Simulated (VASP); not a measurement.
Given:

Space group P-6m2 (No. 187); a = b = 2.9021 Å, c = 2.8291 Å, α = β = 90.00°, γ = 120.00°

| atom | site | symmetry | x | y | z |
|---|---|---|---|---|---|
| W | 1a | -6m2 | 0.0000 | 0.0000 | 0.0000 |
| C | 1d | -6m2 | 0.3333 | 0.6667 | 0.5000 |

Method: PBEsol GGA, VASP's PBE PAW potentials (set 64) (plane waves; VASP). Numerical set-up: 600 eV cut-off, 14×14×12 Γ-centred mesh, first-order Methfessel-Paxton smearing of 0.10 eV, potentials W_sv C.

Each relaxation starts from this cell; other phases were not tried. The cell is not fully relaxed at this level: it is under about 0.6 GPa of compression along c and 0.2 GPa of tension along a and b, so the changes of a and c at low pressure partly relieve this stress and are not the pure response to pressure.

Q: The cell is relaxed at 1 GPa. What happens?

A: The volume per atom goes from 10.32 to 10.29 Å³ (-0.2 %), and the cell becomes a = b = 2.898 Å, c = 2.829 Å, α = β = 90.00°, γ = 120.00°, space group P-6m2.

Q: The cell is relaxed at 20 GPa. What happens?

A: The volume per atom goes from 10.32 to 9.87 Å³ (-4.4 %), and the cell becomes a = b = 2.855 Å, c = 2.796 Å, α = β = 90.00°, γ = 120.00°, space group P-6m2.

Failed runs are left out, and for metals the shear rows, which the mesh's noise covers.

The compound is WC in the wc structure.
